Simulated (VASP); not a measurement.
Input:

```xyz
1
Lattice="-1.5936 1.5936 1.5936 1.5936 -1.5936 1.5936 1.5936 1.5936 -1.5936" Properties=species:S:1:pos:R:3 pbc="T T T"
W      0.0000     0.0000     0.0000
```

All values below come from PBE GGA, VASP's PBE PAW potentials (set 64) (plane waves; VASP). Run with 480 eV cut-off, 20×20×20 Γ-centred mesh, first-order Methfessel-Paxton smearing of 0.10 eV, potentials W_sv.

Each row applies one change to this cell, which was relaxed at other settings and keeps the small stress of the first row; at a fixed cut-off the stress holds a Pulay part, so it need not integrate to ΔE exactly. Stress is in GPa, positive when the cell is compressed.

```json
[
 {"change": "none", "ΔE (meV/atom)": "0.0", "σxx": "-0.61", "σyy": "-0.61", "σzz": "-0.61", "largest shear component, with its sign (GPa)": "0.00", "largest force (eV/Å)": "0.000"},
 {"change": "isotropic strain of +0.5 %", "ΔE (meV/atom)": "___", "σxx": "___", "σyy": "___", "σzz": "___", "largest shear component, with its sign (GPa)": "___", "largest force (eV/Å)": "___"},
 {"change": "isotropic strain of -0.5 %", "ΔE (meV/atom)": "2.7", "σxx": "4.14", "σyy": "4.14", "σzz": "4.14", "largest shear component, with its sign (GPa)": "0.00", "largest force (eV/Å)": "0.000"},
 {"change": "isotropic strain of +1.0 %", "ΔE (meV/atom)": "15.0", "σxx": "-9.14", "σyy": "-9.14", "σzz": "-9.14", "largest shear component, with its sign (GPa)": "0.00", "largest force (eV/Å)": "0.000"},
 {"change": "isotropic strain of -1.0 %", "ΔE (meV/atom)": "12.8", "σxx": "9.24", "σyy": "9.24", "σzz": "9.24", "largest shear component, with its sign (GPa)": "0.00", "largest force (eV/Å)": "0.000"},
 {"change": "isotropic strain of +1.5 %", "ΔE (meV/atom)": "32.1", "σxx": "-12.94", "σyy": "-12.94", "σzz": "-12.94", "largest shear component, with its sign (GPa)": "0.00", "largest force (eV/Å)": "0.000"},
 {"change": "isotropic strain of -1.5 %", "ΔE (meV/atom)": "30.5", "σxx": "14.67", "σyy": "14.67", "σzz": "14.67", "largest shear component, with its sign (GPa)": "0.00", "largest force (eV/Å)": "0.000"},
 {"change": "isotropic strain of +2.0 %", "ΔE (meV/atom)": "55.1", "σxx": "-16.46", "σyy": "-16.46", "σzz": "-16.46", "largest shear component, with its sign (GPa)": "0.00", "largest force (eV/Å)": "0.000"},
 {"change": "isotropic strain of -2.0 %", "ΔE (meV/atom)": "56.3", "σxx": "20.43", "σyy": "20.43", "σzz": "20.43", "largest shear component, with its sign (GPa)": "0.00", "largest force (eV/Å)": "0.000"},
 {"change": "isotropic strain of +2.5 %", "ΔE (meV/atom)": "83.7", "σxx": "-19.73", "σyy": "-19.73", "σzz": "-19.73", "largest shear component, with its sign (GPa)": "0.00", "largest force (eV/Å)": "0.000"},
 {"change": "isotropic strain of -2.5 %", "ΔE (meV/atom)": "90.4", "σxx": "26.57", "σyy": "26.57", "σzz": "26.57", "largest shear component, with its sign (GPa)": "0.00", "largest force (eV/Å)": "0.000"},
 {"change": "isotropic strain of +3.0 %", "ΔE (meV/atom)": "117.5", "σxx": "-22.76", "σyy": "-22.76", "σzz": "-22.76", "largest shear component, with its sign (GPa)": "0.00", "largest force (eV/Å)": "0.000"},
 {"change": "isotropic strain of -3.0 %", "ΔE (meV/atom)": "___", "σxx": "___", "σyy": "___", "σzz": "___", "largest shear component, with its sign (GPa)": "___", "largest force (eV/Å)": "___"}
]
```

### Question
Complete the blanks.

### Answer

- isotropic strain of -3.0 %, ΔE (meV/atom): 133.2
- isotropic strain of -3.0 %, σxx: 33.13
- isotropic strain of -3.0 %, σyy: 33.13
- isotropic strain of -3.0 %, σzz: 33.13
- isotropic strain of -3.0 %, largest shear component, with its sign (GPa): 0.00
- isotropic strain of -3.0 %, largest force (eV/Å): 0.000
- isotropic strain of +0.5 %, ΔE (meV/atom): 4.2
- isotropic strain of +0.5 %, σxx: -5.03
- isotropic strain of +0.5 %, σyy: -5.03
- isotropic strain of +0.5 %, σzz: -5.03
- isotropic strain of +0.5 %, largest shear component, with its sign (GPa): 0.00
- isotropic strain of +0.5 %, largest force (eV/Å): 0.000

All strains are isotropic, so the cell stays cubic and the shear stress and force vanish by symmetry.

The compound is W in the bcc structure.
